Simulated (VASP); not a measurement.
Here is the system:

```
Sn24FO47
1.0
    9.64935     0.00000     0.00000
    0.00000     9.64935     0.00000
    0.00000     0.00000     9.71592
Sn O F
24 47 1
Cartesian
  0.00000   0.00000   0.00000
  2.41234   2.41234   1.61932
  0.00000   0.00000   3.23864
  2.41234   2.41234   4.85796
  0.00000   0.00000   6.47728
  2.41234   2.41234   8.09659
  0.00000   4.82467   0.00000
  2.41234   7.23701   1.61932
  0.00000   4.82467   3.23864
  2.37336   7.19972   4.84176
  0.00000   4.82467   6.47728
  2.41234   7.23701   8.09659
  4.82467   0.00000   0.00000
  7.23701   2.41234   1.61932
  4.82467   0.00000   3.23864
  7.23701   2.41234   4.85796
  4.82467   0.00000   6.47728
  7.23701   2.41234   8.09659
  4.82467   4.82467   0.00000
  7.23701   7.23701   1.61932
  4.87239   4.82228   3.25455
  7.23701   7.23701   4.85796
  4.85353   4.84407   6.43903
  7.23701   7.23701   8.09659
  1.48117   1.48117   0.00000
  3.89351   0.93116   1.61932
  0.93116   3.89351   1.61932
  3.34350   3.34350   0.00000
  1.48117   1.48117   3.23864
  3.89351   0.93116   4.85796
  0.93116   3.89351   4.85796
  3.35758   3.29600   3.21683
  1.48117   1.48117   6.47728
  3.89351   0.93116   8.09659
  0.93116   3.89351   8.09659
  3.29378   3.37420   6.47767
  1.48117   6.30585   0.00000
  3.91713   5.80256   1.62250
  0.93116   8.71819   1.61932
  3.34350   8.16817   0.00000
  1.44340   6.32649   3.24736
  0.93116   8.71819   4.85796
  3.31211   8.19124   3.28586
  1.49641   6.30546   6.43644
  3.84412   5.75893   8.09701
  0.93116   8.71819   8.09659
  3.34384   8.14380   6.46857
  6.30585   1.48117   0.00000
  8.71819   0.93116   1.61932
  5.75584   3.89351   1.61932
  8.16817   3.34350   0.00000
  6.30585   1.48117   3.23864
  8.71819   0.93116   4.85796
  5.80373   3.88529   4.89800
  8.16817   3.34350   3.23864
  6.30585   1.48117   6.47728
  8.71819   0.93116   8.09659
  5.75584   3.89351   8.09659
  8.16817   3.34350   6.47728
  6.30585   6.30585   0.00000
  8.71819   5.75584   1.61932
  5.75584   8.71819   1.61932
  8.16817   8.16817   0.00000
  6.30293   6.31211   3.19602
  8.71819   5.75584   4.85796
  5.75584   8.71819   4.85796
  8.16817   8.16817   3.23864
  6.27619   6.29659   6.50360
  8.71819   5.75584   8.09659
  5.75584   8.71819   8.09659
  8.16817   8.16817   6.47728
  3.87215   5.75941   4.88929
```
Cell charge -1.

All values below come from PBE GGA, VASP's PBE PAW potentials (set 64) (plane waves; VASP 6.6.1). Run with PREC = Normal, LREAL = Auto, ISYM = 0, NELECT = 386.0, EDIFF = 1E-5, 400 eV cut-off, 1×1×1 Γ-centred mesh, Gaussian smearing of 0.050 eV, potentials Sn O F.

The cell is charged, with a uniform compensating background. The supercell is sampled at Γ alone, which is coarse: total energies, pressure and levels can be off, energies of defects by several tenths of an eV.

Question: The ions are relaxed. Give the cell that the relaxation ends in.

Answer: 
```
Sn24FO47
1.0
    9.64935     0.00000     0.00000
    0.00000     9.64935     0.00000
    0.00000     0.00000     9.71592
Sn O F
24 47 1
Direct
  0.00259   0.99742   0.99996
  0.24966   0.25029   0.16654
  0.99716   0.00285   0.33197
  0.24944   0.24961   0.50002
  0.99698   0.00303   0.66798
  0.24977   0.25028   0.83349
  0.99989   0.50027   0.00000
  0.25044   0.74946   0.16730
  0.99964   0.49975   0.33344
  0.23894   0.76100   0.49999
  0.99980   0.49957   0.66654
  0.25029   0.74956   0.83270
  0.49957   0.99996   0.00001
  0.75200   0.24790   0.16546
  0.50011   0.00023   0.33347
  0.74980   0.25006   0.50001
  0.50030   0.00006   0.66654
  0.75188   0.24795   0.83452
  0.49839   0.50165   0.00008
  0.74967   0.75029   0.16657
  0.50801   0.49194   0.32575
  0.75042   0.75060   0.50001
  0.50775   0.49228   0.67443
  0.74976   0.75031   0.83346
  0.15310   0.15257   0.99996
  0.40214   0.09693   0.16713
  0.09766   0.40387   0.16715
  0.34696   0.34773   0.00005
  0.15269   0.15368   0.33319
  0.40232   0.09707   0.50010
  0.09683   0.40267   0.49989
  0.34768   0.34988   0.33462
  0.15262   0.15374   0.66687
  0.40234   0.09701   0.83281
  0.09761   0.40372   0.83293
  0.34748   0.35020   0.66539
  0.15421   0.65210   0.99997
  0.40388   0.59599   0.16917
  0.09776   0.90234   0.16851
  0.34769   0.84562   0.00001
  0.15490   0.65208   0.33598
  0.09130   0.90858   0.50007
  0.34781   0.84497   0.33600
  0.15497   0.65197   0.66400
  0.40381   0.59614   0.83111
  0.09762   0.90231   0.83134
  0.34800   0.84472   0.66403
  0.65402   0.15074   0.00002
  0.90353   0.09638   0.16505
  0.59984   0.40032   0.16114
  0.84921   0.34579   0.99997
  0.65132   0.15529   0.33313
  0.90127   0.09863   0.49990
  0.59437   0.40558   0.50018
  0.84471   0.34845   0.33317
  0.65145   0.15516   0.66685
  0.90344   0.09645   0.83497
  0.59960   0.40032   0.83882
  0.84481   0.34830   0.66686
  0.65220   0.65309   0.00001
  0.90275   0.59753   0.16711
  0.59603   0.90226   0.16718
  0.84748   0.84695   0.00002
  0.64995   0.65239   0.33468
  0.90269   0.59746   0.50008
  0.59730   0.90318   0.49988
  0.84631   0.84725   0.33315
  0.64960   0.65277   0.66537
  0.90284   0.59755   0.83277
  0.59615   0.90231   0.83296
  0.84621   0.84734   0.66687
  0.40062   0.59879   0.49986
```
Cell charge -1.

Question: How much energy does the relaxation gain?

Answer: The energy (σ→0) changes by -16.0 meV/atom, in 18 ionic steps.

The cell is a supercell with a defect, built from SnO2 (rutile): F_O, charge -1. The run is not spin-polarised, so no state with unpaired spins was tried.
